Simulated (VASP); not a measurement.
Write the native input for VASP 6.6.1 that does the following.

| Property | Result |
| --- | --- |
| Task | single point |
| Functional | PBE |
| Potentials or basis | VASP PAW PBE potentials, release 64 (Na_pv, Sc_sv, Te) |
| Cutoff | 520 eV |
| k mesh | 2 × 4 × 1 |
| Occupations | fermi-dirac, width 0.05 eV |
| Spin | no spin polarisation |
| Dipole correction | no |
| Further INCAR settings | ALGO = Normal; EDIFF = 1e-07; NBANDS = 23 |

The structure of NaScTe2 lies in POSCAR:

```
NaScTe2
1.0
   -7.9705280000      0.0000000000      0.0000000000
   -0.0082150000      4.2765410000      0.0000000000
    0.0000000000      0.0000000000    -14.5454200000
Na Sc Te
1 1 2
Direct
    0.9712221190      0.1091791240      0.9457112961
    0.4684918021      0.6373674425      0.9288285247
    0.1759109798      0.6542434645      0.8189581325
    0.6144192557      0.1588702178      0.8245451145
```

The cell was built by a generator and needn't be a form met in nature.

These files were run (other wordings do the same):

INCAR

```
SYSTEM = NaScTe2
  PREC = Accurate
  ENCUT = 520
  EDIFF = 1E-7
  ISMEAR = -1
  SIGMA = 0.05
  LREAL = .False.
  LASPH = .True.
  NELM = 60
  ALGO = Normal
  ISIF = 2
  LWAVE = .False.
  LCHARG = .False.
  GGA = PE
  NBANDS = 23
```

KPOINTS

```
regular mesh
0
Gamma
  2 4 1
  0 0 0
```

Potentials or basis: VASP PAW PBE potentials, release 64 (Na_pv, Sc_sv, Te).

Launch:

```bash
$ cat potpaw_PBE.64/Na_pv/POTCAR potpaw_PBE.64/Sc_sv/POTCAR potpaw_PBE.64/Te/POTCAR > POTCAR
$ mpirun -np 1 vasp_std > vasp.out
```

It gave:

```
Largest force          : 2.122 eV/Å
Band gap on the k mesh : none (metal or under the smearing width)
```

Caveat: the k mesh is coarse (spacing up to 0.39 Å⁻¹), so the values aren't converged.

Run time: 110 s on 1 thread of Intel(R) Xeon(R) 6975P-C (Granite Rapids) (shared host), peak memory 0.48 GiB.
